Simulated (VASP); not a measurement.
A 63-atom supercell of InP (zinc blende) holds P vacancy in charge state -1. It is relaxed twice with PBE, without spin polarisation (0 μB) and with the total moment held at 2 μB, and each state's energy is then computed with HSE06 at its fixed PBE geometry. Level of theory: HSE06 screened hybrid, VASP's PBE PAW potentials (set 64) (plane waves; VASP 6.6.1). Settings: PREC = Normal, LREAL = Auto, ISYM = 0, NELECT = 252.0, EDIFF = 1E-5, 400 eV cut-off, 1×1×1 Γ-centred mesh, Gaussian smearing of 0.050 eV, potentials In P.

The cell is charged, with a uniform compensating background. The supercell is sampled at Γ alone, which is coarse: total energies, pressure and levels can be off, energies of defects by several tenths of an eV.

Question: Which spin state lies lower, and by how much?

Answer: The state with 0 μB lies lower, by 0.43 eV. In the state with 2 μB, most of the moment on the atoms is spread over the cell and not held by the vacancy's four In neighbours, so this difference can depend on the size of the supercell.

The cell is a supercell with a defect, built from InP (zinc blende). The cell's shape and the atoms' positions come from PBE relaxations.
